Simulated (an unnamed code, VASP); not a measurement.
## Cross-check of Te2W between VASP and the unnamed code

Wanted: the spread between two codes on one cell, functional and k mesh. The cell is taken from a series of runs on this material, whose earlier steps may have relaxed, scaled, displaced or heated it; both programs get it as it stands.

Main program and level: unnamed code; plane waves, with VASP 6.6.1 beside it; LDA.

## (1) Set-up

The cell holds 3 atoms: 1 W and 2 Te. Its edges and angles: a = 3.380 Å, b = 3.380 Å, c = 30.424 Å, α = 90.0°, β = 90.0°, γ = 120.0°. Vacuum lies along c.

Coordinates:

```xyz
3
Lattice="3.3802 0.0000 0.0000 -1.6901 2.9274 0.0000 0.0000 0.0000 30.4240" Properties=species:S:1:pos:R:3
W     0.0000    0.0000   10.0000
Te    0.0000    1.9516   11.8734
Te    1.6901    0.9758    8.1266
```

## (2) VASP: zone-centre phonons, LDA

Second derivatives magnify differences that forces hide, and they need a tight electronic threshold.

Lines of VASP's logs that name or quote its potential files are left out.

INCAR reads:

```
SYSTEM = Te2W
PREC = Accurate
ENCUT = 600
EDIFF = 1E-08
NELM = 120
ISMEAR = 1
SIGMA = 0.2
LREAL = .FALSE.
ALGO = Normal
GGA = PW92
NBANDS = 15
LASPH = .TRUE.
LORBIT = 11
LWAVE = .FALSE.
LCHARG = .FALSE.
ISIF = 2
IBRION = 8
GGA_COMPAT = .FALSE.
NELMDL = -8
KPAR = 2
```

POSCAR reads:

```
Te2W
1.0
    3.3802419978      0.0000000000      0.0000000000
   -1.6901209989      2.9273754410      0.0000000000
    0.0000000000      0.0000000000     30.4240000000
W Te
1 2
Direct
    0.0000000000      0.0000000000      0.3286878780
    0.3333333333      0.6666666667      0.3902639623
    0.6666666667      0.3333333333      0.2671117937
```

KPOINTS reads:

```
Automatic mesh
0
Gamma
15 15 1
0 0 0
```

Potentials, in the order of the species: W and Te (LDA family, release 64).

Started as:

```bash
$ mpirun -np 2 vasp_std
```

Numbers of over 12 decimals in the logs are rounded to 6 here.

The log of the run:

```text
[banner, memory and clock lines left out]
running    2 mpi-ranks, on    1 nodes
 distrk:  each k-point on    1 cores,    2 groups
 distr:  one band on    1 cores,    1 groups

 POSCAR found type information on POSCAR W Te
 POSCAR found :  2 types and       3 ions
|                                                                             |
|               ----> ADVICE to this user running VASP <----                  |
|                                                                             |
|     You enforced a specific xc type in the INCAR file but a different       |
|     [... a line on the potential file left out ...]
|     I HOPE YOU KNOW WHAT YOU ARE DOING!                                     |
|                                                                             |

 LDA part: xc-table for (Slater(with rela. corr.)+PW92), standard interpolation
 POSCAR, INCAR and KPOINTS ok, starting setup
 FFT: planning ... GRIDC
 FFT: planning ... GRID_SOFT
 FFT: planning ... GRID
 WAVECAR not read
 entering main loop
       N       E                     dE             d eps       ncg     rms          rms(c)
DAV:   1     0.126005662204E+03    0.12601E+03   -0.58102E+03   810   0.933E+02
DAV:   2    -0.786494786887E+01   -0.13387E+03   -0.12602E+03  1414   0.146E+02
DAV:   3    -0.216793440456E+02   -0.13814E+02   -0.13621E+02  1125   0.574E+01
DAV:   4    -0.220784123725E+02   -0.39907E+00   -0.39743E+00  1088   0.127E+01
DAV:   5    -0.220918182838E+02   -0.13406E-01   -0.13404E-01  1291   0.225E+00
DAV:   6    -0.220919652459E+02   -0.14696E-03   -0.14696E-03  1113   0.203E-01
DAV:   7    -0.220919707159E+02   -0.54700E-05   -0.54699E-05  1310   0.357E-02
DAV:   8    -0.220919708272E+02   -0.11125E-06   -0.11107E-06  1174   0.379E-03    0.206E+01
DAV:   9    -0.215738690393E+02    0.51810E+00   -0.11823E+00  1006   0.612E+00    0.941E+00
DAV:  10    -0.214754221293E+02    0.98447E-01   -0.10352E+00   999   0.609E+00    0.320E+00
DAV:  11    -0.213797895060E+02    0.95633E-01   -0.22957E-01   943   0.340E+00    0.101E+00
DAV:  12    -0.213788129895E+02    0.97652E-03   -0.52169E-02  1062   0.130E+00    0.690E-01
DAV:  13    -0.213772136237E+02    0.15994E-02   -0.63946E-03  1034   0.530E-01    0.189E-01
DAV:  14    -0.213772765915E+02   -0.62968E-04   -0.87185E-04  1027   0.189E-01    0.816E-02
[...]
DAV:  23    -0.213783099070E+02   -0.59264E-05   -0.31727E-07   999   0.191E-03    0.245E-03
DAV:  24    -0.213783132856E+02   -0.33786E-05   -0.98758E-08  1034   0.140E-03    0.942E-04
DAV:  25    -0.213783144490E+02   -0.11634E-05   -0.22549E-08   890   0.837E-04    0.559E-04
DAV:  26    -0.213783156313E+02   -0.11823E-05   -0.34810E-08   923   0.833E-04    0.711E-04
DAV:  27    -0.213783160711E+02   -0.43989E-06   -0.55801E-09   803   0.355E-04    0.391E-04
DAV:  28    -0.213783161585E+02   -0.87370E-07    0.42259E-11   825   0.174E-04    0.214E-04
DAV:  29    -0.213783162202E+02   -0.61659E-07   -0.13420E-09   685   0.243E-04    0.929E-05
DAV:  30    -0.213783162261E+02   -0.59723E-08    0.60729E-10   741   0.125E-04
   1 F= -.21378316E+02 E0= -.21380419E+02  d E =0.630813E-02
 Linear response reoptimize wavefunctions to high precision
DAV:   1    -0.213783162419E+02   -0.15766E-07    0.65754E-10   694   0.494E-05
DAV:   2    -0.213783162419E+02   -0.11823E-10    0.81339E-10   748   0.196E-05
 Linear response DOF=           4
 Linear response progress:
  Degree of freedom:   1/  4
       N       E                     dE             d eps       ncg     rms          rms(c)
RMM:   1    -0.119071639295E+00   -0.11907E+00   -0.96295E-02  3173   0.173E+00
RMM:   2    -0.116995539516E+00    0.20761E-02   -0.24485E-03  2947   0.256E-01    0.104E-01
RMM:   3    -0.116714689188E+00    0.28085E-03   -0.16490E-04  3091   0.696E-02    0.595E-02
RMM:   4    -0.116662517622E+00    0.52172E-04   -0.18196E-04  3002   0.770E-02    0.826E-03
RMM:   5    -0.116688207253E+00   -0.25690E-04   -0.22408E-06  3328   0.100E-02    0.288E-03
RMM:   6    -0.116695699954E+00   -0.74927E-05   -0.17806E-07  3387   0.239E-03    0.761E-04
RMM:   7    -0.116695099100E+00    0.60085E-06    0.30780E-08  3427   0.767E-04    0.447E-04
RMM:   8    -0.116693469484E+00    0.16296E-05    0.10427E-07  3482   0.302E-04    0.118E-04
RMM:   9    -0.116693174410E+00    0.29507E-06    0.34848E-08  3545   0.981E-05    0.355E-05
RMM:  10    -0.116693248078E+00   -0.73668E-07    0.43198E-08  3491   0.341E-05    0.876E-06
RMM:  11    -0.116693276182E+00   -0.28104E-07    0.23176E-09  3608   0.127E-05    0.247E-06
RMM:  12    -0.116693277444E+00   -0.12621E-08    0.74009E-09  3452   0.438E-06    0.962E-07
 first order change of Fermi-energy  -0.40451E-03
 force on displaced ion       1 direction 1 :  -9.578   0.000   0.000
 Linear response progress:
  Degree of freedom:   2/  4
       N       E                     dE             d eps       ncg     rms          rms(c)
RMM:   1    -0.164635056427E+00   -0.16464E+00   -0.13188E-01  1501   0.188E+00
RMM:   2    -0.155433502530E+00    0.92016E-02   -0.52193E-03  1254   0.404E-01    0.179E-01
RMM:   3    -0.155092196970E+00    0.34131E-03   -0.45995E-04  1361   0.112E-01    0.982E-02
RMM:   4    -0.155168257837E+00   -0.76061E-04   -0.21259E-04  1341   0.772E-02    0.334E-02
RMM:   5    -0.155238069768E+00   -0.69812E-04   -0.38372E-05  1381   0.290E-02    0.155E-02
RMM:   6    -0.155300978370E+00   -0.62909E-04   -0.32666E-06  1372   0.117E-02    0.392E-03
RMM:   7    -0.155297127823E+00    0.38505E-05   -0.20168E-07  1412   0.308E-03    0.107E-03
RMM:   8    -0.155297085898E+00    0.41924E-07   -0.21968E-08  1439   0.937E-04    0.592E-04
RMM:   9    -0.155297032778E+00    0.53120E-07   -0.12611E-08  1411   0.444E-04    0.162E-04
RMM:  10    -0.155296866236E+00    0.16654E-06    0.17117E-09  1455   0.206E-04    0.502E-05
RMM:  11    -0.155296922128E+00   -0.55892E-07    0.86274E-08  1466   0.901E-05    0.294E-05
RMM:  12    -0.155296980242E+00   -0.58114E-07    0.69803E-08  1452   0.118E-04    0.180E-05
RMM:  13    -0.155296981628E+00   -0.13862E-08    0.11077E-07  1503   0.488E-05    0.743E-06
RMM:  14    -0.155297001150E+00   -0.19522E-07    0.24520E-08  1450   0.423E-05    0.324E-06
RMM:  15    -0.155297000659E+00    0.49177E-09    0.12139E-08  1446   0.140E-05    0.265E-06
 first order change of Fermi-energy  -0.75255E-03
 force on displaced ion       1 direction 3 :   0.000  -0.000 -18.459
 Linear response progress:
  Degree of freedom:   3/  4
       N       E                     dE             d eps       ncg     rms          rms(c)
RMM:   1    -0.370119926047E-01   -0.37012E-01    0.12480E-02  8044   0.102E+00
RMM:   2    -0.364382484294E-01    0.57374E-03   -0.13709E-03  5610   0.246E-01    0.675E-02
RMM:   3    -0.364406021276E-01   -0.23537E-05   -0.78301E-05  5654   0.534E-02    0.390E-02
RMM:   4    -0.364429206158E-01   -0.23185E-05   -0.15875E-05  5754   0.207E-02    0.131E-02
RMM:   5    -0.364430731901E-01   -0.15257E-06   -0.21273E-06  6037   0.674E-03    0.235E-03
RMM:   6    -0.364341890900E-01    0.88841E-05   -0.64812E-08  5845   0.309E-03    0.515E-04
RMM:   7    -0.364340481962E-01    0.14089E-06   -0.25723E-08  6306   0.562E-04    0.425E-04
RMM:   8    -0.364338991150E-01    0.14908E-06    0.32525E-08  6203   0.183E-04    0.144E-04
RMM:   9    -0.364338456219E-01    0.53493E-07    0.43201E-08  6128   0.801E-05    0.394E-05
RMM:  10    -0.364338216785E-01    0.23943E-07    0.14170E-08  6408   0.247E-05    0.151E-05
RMM:  11    -0.364338127157E-01    0.89628E-08   -0.38607E-09  6237   0.776E-06    0.723E-06
 first order change of Fermi-energy   0.92457E-04
 force on displaced ion       2 direction 1 :  -5.695   0.000  -0.001
 Linear response progress:
  Degree of freedom:   4/  4
       N       E                     dE             d eps       ncg     rms          rms(c)
RMM:   1    -0.931642525950E-01   -0.93164E-01    0.58684E-02  1901   0.120E+00
RMM:   2    -0.921873372564E-01    0.97692E-03   -0.29789E-03  1300   0.337E-01    0.212E-01
RMM:   3    -0.920104915335E-01    0.17685E-03   -0.70688E-04  1340   0.143E-01    0.181E-01
RMM:   4    -0.919852917426E-01    0.25200E-04   -0.28797E-04  1342   0.741E-02    0.832E-02
RMM:   5    -0.919431188315E-01    0.42173E-04   -0.94723E-05  1358   0.516E-02    0.163E-02
RMM:   6    -0.919377688295E-01    0.53500E-05   -0.37525E-06  1432   0.114E-02    0.760E-03
RMM:   7    -0.919339770224E-01    0.37918E-05   -0.15190E-06  1379   0.630E-03    0.314E-03
RMM:   8    -0.919350772954E-01   -0.11003E-05   -0.13992E-07  1430   0.149E-03    0.203E-03
RMM:   9    -0.919370050086E-01   -0.19277E-05   -0.28255E-08  1403   0.957E-04    0.806E-04
RMM:  10    -0.919386915060E-01   -0.16865E-05   -0.79969E-08  1420   0.433E-04    0.285E-04
RMM:  11    -0.919405442953E-01   -0.18528E-05   -0.94920E-08  1403   0.427E-04    0.142E-04
RMM:  12    -0.919412023329E-01   -0.65804E-06   -0.32656E-07  1498   0.204E-04    0.666E-05
RMM:  13    -0.919426962794E-01   -0.14939E-05   -0.70287E-08  1497   0.371E-04    0.780E-05
RMM:  14    -0.919427015182E-01   -0.52388E-08   -0.26886E-07  1552   0.157E-04    0.435E-05
RMM:  15    -0.919427757327E-01   -0.74214E-07   -0.25883E-09  1549   0.919E-05    0.370E-05
RMM:  16    -0.919428206746E-01   -0.44942E-07   -0.12655E-07  1521   0.699E-05    0.108E-05
RMM:  17    -0.919428354410E-01   -0.14766E-07    0.61136E-08  1488   0.158E-05    0.109E-05
RMM:  18    -0.919428456854E-01   -0.10244E-07    0.13505E-08  1534   0.303E-05    0.439E-06
RMM:  19    -0.919428549909E-01   -0.93055E-08   -0.63445E-09  1375   0.949E-06    0.588E-06
 first order change of Fermi-energy  -0.33845E+00
 force on displaced ion       2 direction 3 :   0.000  -0.000 -11.696
 Linear response finished
```

OUTCAR, selected parts (step 2):

```text
ion  position               nearest neighbor table
   1  0.000  0.000  0.329-   3 2.71   2 2.71   3 2.71   2 2.71   3 2.71   2 2.71
   2  0.333  0.667  0.390-   1 2.71   1 2.71   1 2.71
   3  0.667  0.333  0.267-   1 2.71   1 2.71   1 2.71

  LATTYP: Found a hexagonal cell.
 ALAT       =     3.3802419978
 C/A-ratio  =     9.0005390205

 Subroutine GETGRP returns: Found 12 space group operations
 (whereof  6 operations were pure point group operations)

The static configuration has the point symmetry C_3v.
 The point group associated with its full space group is D_3d.

 Found     27 irreducible k-points:

   k-points           NKPTS =     27   k-points in BZ     NKDIM =     27   number of bands    NBANDS=     15

   dimension x,y,z NGX =    28 NGY =   28 NGZ =  250
   dimension x,y,z NGXF=    56 NGYF=   56 NGZF=  500

   ENCUT  =  600.0 eV  44.10 Ry    6.64 a.u.   6.75  6.75 60.76*2*pi/ulx,y,z

   NELECT =      18.0000    total number of electrons

 k-points in reciprocal lattice and weights: Automatic mesh
   0.00000000  0.00000000  0.00000000       0.004
   0.06666667 -0.00000000  0.00000000       0.027
   0.13333333 -0.00000000  0.00000000       0.027
   0.20000000  0.00000000  0.00000000       0.027
   0.26666667 -0.00000000  0.00000000       0.027
   0.33333333 -0.00000000  0.00000000       0.027
   0.40000000 -0.00000000  0.00000000       0.027
   0.46666667  0.00000000  0.00000000       0.027
   0.06666667  0.06666667  0.00000000       0.027
[...]
0.33333333  0.26666667  0.00000000       0.053
   0.33333333  0.33333333  0.00000000       0.009

 average (electrostatic) potential at core
       1 -47.6777       2 -96.9360       3 -96.9360

  Total        0.5715046      0.5715046     -0.0871796     -0.0000000      0.0000000      0.0000000
  in kB        3.0414999      3.0414999     -0.4639624     -0.0000000      0.0000000      0.0000000
  external PRESSURE =       1.8730125 kB  Pullay stress =       0.0000000 kB

  energy-cutoff  :      600.00
  volume of cell :      301.05
      direct lattice vectors                 reciprocal lattice vectors
     3.380241998  0.000000000  0.000000000     0.295836807  0.170801460  0.000000000
    -1.690120999  2.927375441  0.000000000     0.000000000  0.341602920  0.000000000
     0.000000000  0.000000000 30.424000000     0.000000000  0.000000000  0.032868788

 POSITION                                       TOTAL-FORCE (eV/Angst)
 -----------------------------------------------------------------------------------
      0.00000      0.00000     10.00000         0.000000      0.000000     -0.000000
     -0.00000      1.95158     11.87339        -0.000000      0.000000     -0.021780
      1.69012      0.97579      8.12661         0.000000     -0.000000      0.021780
 -----------------------------------------------------------------------------------
    total drift:                               -0.000000      0.000000      0.000001

 Eigenvectors and eigenvalues of the dynamical matrix
 ----------------------------------------------------

   1 f  =    6.496200 THz    40.816826 2PiTHz  216.689896 cm-1    26.866111 meV
             X         Y         Z           dx          dy          dz
      0.000000  0.000000 10.000000    -0.000000    0.000000   -0.762551
     -0.000000  1.951584 11.873391    -0.000000    0.000000    0.457447
      1.690121  0.975792  8.126609     0.000000   -0.000000    0.457447

   2 f  =    5.209926 THz    32.734930 2PiTHz  173.784422 cm-1    21.546513 meV
             X         Y         Z           dx          dy          dz
      0.000000  0.000000 10.000000    -0.000000    0.000000   -0.000000
     -0.000000  1.951584 11.873391    -0.000000   -0.000000    0.707107
      1.690121  0.975792  8.126609     0.000000   -0.000000   -0.707107

   3 f  =    4.680323 THz    29.407338 2PiTHz  156.118779 cm-1    19.356253 meV
             X         Y         Z           dx          dy          dz
      0.000000  0.000000 10.000000    -0.762390   -0.000000    0.000000
     -0.000000  1.951584 11.873391     0.457582    0.000000   -0.000000
      1.690121  0.975792  8.126609     0.457582    0.000000    0.000000

   4 f  =    4.680323 THz    29.407338 2PiTHz  156.118779 cm-1    19.356253 meV
             X         Y         Z           dx          dy          dz
      0.000000  0.000000 10.000000     0.000000   -0.762390   -0.000000
     -0.000000  1.951584 11.873391    -0.000000    0.457582    0.000000
      1.690121  0.975792  8.126609    -0.000000    0.457582    0.000000

   5 f  =    3.555589 THz    22.340423 2PiTHz  118.601674 cm-1    14.704727 meV
             X         Y         Z           dx          dy          dz
      0.000000  0.000000 10.000000    -0.000000   -0.000000    0.000000
     -0.000000  1.951584 11.873391    -0.707107   -0.000012   -0.000000
      1.690121  0.975792  8.126609     0.707107    0.000012    0.000000

   6 f  =    3.555589 THz    22.340423 2PiTHz  118.601674 cm-1    14.704727 meV
             X         Y         Z           dx          dy          dz
      0.000000  0.000000 10.000000     0.000000   -0.000000   -0.000000
     -0.000000  1.951584 11.873391     0.000012   -0.707107    0.000000
      1.690121  0.975792  8.126609    -0.000012    0.707107    0.000000

   7 f/i=    0.000081 THz     0.000510 2PiTHz    0.002707 cm-1     0.000336 meV
             X         Y         Z           dx          dy          dz
      0.000000  0.000000 10.000000     0.506898    0.402264    0.000000
     -0.000000  1.951584 11.873391     0.422279    0.335111    0.000000
      1.690121  0.975792  8.126609     0.422279    0.335111    0.000000

   8 f/i=    0.000081 THz     0.000510 2PiTHz    0.002707 cm-1     0.000336 meV
             X         Y         Z           dx          dy          dz
      0.000000  0.000000 10.000000    -0.402264    0.506898    0.000000
     -0.000000  1.951584 11.873391    -0.335111    0.422279    0.000000
      1.690121  0.975792  8.126609    -0.335111    0.422279    0.000000

   9 f/i=    0.001508 THz     0.009472 2PiTHz    0.050285 cm-1     0.006235 meV
             X         Y         Z           dx          dy          dz
      0.000000  0.000000 10.000000     0.000000    0.000000   -0.646928
     -0.000000  1.951584 11.873391     0.000000    0.000000   -0.539205
      1.690121  0.975792  8.126609     0.000000    0.000000   -0.539205

 ELASTIC MODULI CONTR FROM IONIC RELAXATION (kBar)
 Direction    XX          YY          ZZ          XY          YZ          ZX
 --------------------------------------------------------------------------------
 XX        -123.0006    -65.8888   -223.7079     -0.0000     81.5817      0.0000
 YY         -65.8888   -123.0006   -223.7079      0.0000    -81.5817     -0.0000
 ZZ        -223.7079   -223.7079   -529.8894      0.0000     -0.0000     -0.0000
 XY          -0.0000      0.0000      0.0000    -28.5559      0.0000     76.9757
 YZ          81.5817    -81.5817     -0.0000      0.0000   -233.0718     -0.0000
 ZX           0.0000     -0.0000     -0.0000     76.9757     -0.0000   -207.4964
 --------------------------------------------------------------------------------
```

(Part 1 of 2 ends here.)

[Lines on the potential files, build, host, timing and source positions are cut from VASP's logs without a mark.]

[Logs are printed without paths, hosts, clocks, repeated set-up lines and the standing remarks that a program may print on its own settings, such as how far it seeks lower states.]

[Hosts, paths, dates, database ids (printed as entryN), source tags and the programs' standing remarks are cut or masked in the printed files.]

[VASP runs that did not converge can be left out without a line of their own.]
